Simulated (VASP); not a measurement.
OSZICAR of a VASP run on Pd:

**OSZICAR**
```
       N       E                     dE             d eps       ncg     rms          rms(c)
DAV:   1     0.156329699403E+04    0.15633E+04   -0.10891E+05  1360   0.109E+03
DAV:   2    -0.600567754296E+02   -0.16234E+04   -0.15236E+04  1512   0.280E+02
DAV:   3    -0.141486384539E+03   -0.81430E+02   -0.73109E+02  1528   0.582E+01
DAV:   4    -0.144204879018E+03   -0.27185E+01   -0.26592E+01  1568   0.106E+01
DAV:   5    -0.144288732060E+03   -0.83853E-01   -0.83779E-01  1624   0.191E+00    0.446E+01
DAV:   6    -0.137574120015E+03    0.67146E+01   -0.20419E+01  1400   0.135E+01    0.223E+01
DAV:   7    -0.141441870595E+03   -0.38678E+01   -0.10673E+01  1448   0.186E+01    0.231E+01
DAV:   8    -0.137102353835E+03    0.43395E+01   -0.95437E+00  1488   0.184E+01    0.641E+00
DAV:   9    -0.136880518159E+03    0.22184E+00   -0.13127E+00  1448   0.581E+00    0.321E+00
DAV:  10    -0.136802208021E+03    0.78310E-01   -0.12308E-01  1408   0.195E+00    0.770E-01
DAV:  11    -0.136796178150E+03    0.60299E-02   -0.14703E-02  1560   0.416E-01    0.200E-01
DAV:  12    -0.136795237020E+03    0.94113E-03   -0.24903E-03  1472   0.218E-01    0.310E-01
DAV:  13    -0.136793225580E+03    0.20114E-02   -0.26255E-03  1464   0.231E-01    0.122E-01
DAV:  14    -0.136793148981E+03    0.76600E-04   -0.71421E-04  1432   0.723E-02    0.397E-02
DAV:  15    -0.136793418907E+03   -0.26993E-03   -0.24750E-04  1392   0.339E-02    0.239E-02
DAV:  16    -0.136793845124E+03   -0.42622E-03   -0.62607E-05  1144   0.138E-02    0.166E-02
DAV:  17    -0.136794198384E+03   -0.35326E-03   -0.48218E-05  1056   0.113E-02    0.128E-02
DAV:  18    -0.136794550456E+03   -0.35207E-03   -0.45781E-05  1080   0.133E-02    0.973E-03
DAV:  19    -0.136794765958E+03   -0.21550E-03   -0.14926E-05   952   0.574E-03    0.732E-03
DAV:  20    -0.136795024110E+03   -0.25815E-03   -0.13853E-05   944   0.608E-03    0.337E-03
DAV:  21    -0.136795100700E+03   -0.76590E-04   -0.44846E-06   888   0.346E-03    0.154E-03
DAV:  22    -0.136795122504E+03   -0.21804E-04   -0.16088E-06   808   0.157E-03    0.128E-03
DAV:  23    -0.136795125155E+03   -0.26511E-05   -0.64832E-07   800   0.102E-03
   1 F= -.15184005E+03 E0= -.15183303E+03  d E =-.151840E+03
       N       E                     dE             d eps       ncg     rms          rms(c)
DAV:   1    -0.136953505778E+03   -0.15838E+00   -0.70169E+01  1344   0.173E+01    0.121E+00
DAV:   2    -0.137059486615E+03   -0.10598E+00   -0.10114E+00  1408   0.292E+00    0.191E+00
DAV:   3    -0.137039142235E+03    0.20344E-01   -0.86057E-02  1416   0.177E+00    0.103E+00
DAV:   4    -0.137029928058E+03    0.92142E-02   -0.23462E-02  1360   0.735E-01    0.554E-01
DAV:   5    -0.137029764891E+03    0.16317E-03   -0.25486E-02  1360   0.339E-01    0.245E-01
DAV:   6    -0.137028635356E+03    0.11295E-02   -0.37911E-03  1352   0.207E-01    0.114E-01
DAV:   7    -0.137028517345E+03    0.11801E-03   -0.57946E-04  1408   0.843E-02    0.299E-02
DAV:   8    -0.137028531873E+03   -0.14528E-04   -0.12162E-04  1464   0.241E-02    0.724E-03
DAV:   9    -0.137028536817E+03   -0.49440E-05   -0.57468E-06   744   0.793E-03
   2 F= -.15201075E+03 E0= -.15200640E+03  d E =-.170707E+00
       N       E                     dE             d eps       ncg     rms          rms(c)
DAV:   1    -0.137072903367E+03   -0.44371E-01   -0.48878E+01  1344   0.144E+01    0.956E-01
DAV:   2    -0.137150898509E+03   -0.77995E-01   -0.70385E-01  1416   0.250E+00    0.175E+00
DAV:   3    -0.137130679616E+03    0.20219E-01   -0.63460E-02  1408   0.149E+00    0.738E-01
DAV:   4    -0.137126049281E+03    0.46303E-02   -0.11789E-02  1352   0.505E-01    0.454E-01
DAV:   5    -0.137126387354E+03   -0.33807E-03   -0.18340E-02  1344   0.288E-01    0.258E-01
DAV:   6    -0.137125441305E+03    0.94605E-03   -0.25804E-03  1360   0.213E-01    0.102E-01
DAV:   7    -0.137125363442E+03    0.77863E-04   -0.45480E-04  1392   0.778E-02    0.299E-02
DAV:   8    -0.137125377690E+03   -0.14248E-04   -0.10725E-04  1384   0.235E-02    0.568E-03
DAV:   9    -0.137125383867E+03   -0.61771E-05   -0.48575E-06   728   0.619E-03
   3 F= -.15205515E+03 E0= -.15205301E+03  d E =-.215103E+00
       N       E                     dE             d eps       ncg     rms          rms(c)
DAV:   1    -0.137262604852E+03   -0.13723E+00   -0.77645E+01  1344   0.185E+01    0.138E+00
DAV:   2    -0.137402354200E+03   -0.13975E+00   -0.10958E+00  1416   0.332E+00    0.239E+00
DAV:   3    -0.137363841627E+03    0.38513E-01   -0.20775E-01  1408   0.263E+00    0.167E+00
DAV:   4    -0.137348665884E+03    0.15176E-01   -0.21450E-02  1360   0.637E-01    0.794E-01
DAV:   5    -0.137345337655E+03    0.33282E-02   -0.24611E-02  1400   0.597E-01    0.332E-01
DAV:   6    -0.137344786745E+03    0.55091E-03   -0.42017E-03  1384   0.330E-01    0.135E-01
DAV:   7    -0.137344541035E+03    0.24571E-03   -0.47546E-04  1376   0.608E-02    0.488E-02
DAV:   8    -0.137344531175E+03    0.98603E-05   -0.21756E-04  1416   0.305E-02    0.135E-02
DAV:   9    -0.137344537252E+03   -0.60779E-05   -0.87696E-06   760   0.892E-03
   4 F= -.15218875E+03 E0= -.15218926E+03  d E =-.133594E+00
       N       E                     dE             d eps       ncg     rms          rms(c)
DAV:   1    -0.137309984173E+03    0.34547E-01   -0.28009E+02  1344   0.353E+01    0.243E+00
DAV:   2    -0.137816924833E+03   -0.50694E+00   -0.39843E+00  1416   0.633E+00    0.463E+00
DAV:   3    -0.137652039765E+03    0.16489E+00   -0.10308E+00  1424   0.478E+00    0.276E+00
DAV:   4    -0.137614479164E+03    0.37561E-01   -0.63053E-02  1376   0.103E+00    0.142E+00
DAV:   5    -0.137601612349E+03    0.12867E-01   -0.91388E-02  1392   0.107E+00    0.630E-01
DAV:   6    -0.137599739058E+03    0.18733E-02   -0.17064E-02  1384   0.633E-01    0.272E-01
DAV:   7    -0.137598797778E+03    0.94128E-03   -0.17986E-03  1392   0.129E-01    0.898E-02
DAV:   8    -0.137598745727E+03    0.52051E-04   -0.10676E-03  1400   0.676E-02    0.394E-02
DAV:   9    -0.137598740664E+03    0.50630E-05   -0.10629E-04  1392   0.291E-02    0.743E-03
DAV:  10    -0.137598755740E+03   -0.15076E-04   -0.30003E-06   784   0.544E-03    0.473E-03
DAV:  11    -0.137598785938E+03   -0.30198E-04   -0.26247E-06   792   0.352E-03    0.166E-03
DAV:  12    -0.137598796213E+03   -0.10275E-04   -0.56587E-07   760   0.187E-03    0.112E-03
DAV:  13    -0.137598831089E+03   -0.34876E-04   -0.23235E-06   816   0.233E-03    0.879E-04
DAV:  14    -0.137598835850E+03   -0.47611E-05   -0.52185E-07   792   0.143E-03
   5 F= -.15228393E+03 E0= -.15228897E+03  d E =-.228781E+00
```

**Question.** Which electronic solver shows in the log?

**Answer.** It is blocked Davidson (ALGO = Normal, or the opening steps of other solvers). The INCAR had ALGO = Normal.

**Question.** Can the final energy be trusted as converged?

**Answer.** Self-consistency was reached. It stopped with EDIFF = 1E-5, NELM = 100, NSW = 70 and EDIFFG = -0.03 after 5 ionic steps (PBE GGA with D3 dispersion (Becke-Johnson damping), plane waves, VASP's PBE PAW potentials (set 64)).

The cell is a thin slab with vacuum, built from Pd (fcc) and compressed in the plane to fit MoTe2. The cell was held fixed while the atoms relaxed, so the energy is that of a strained slab.
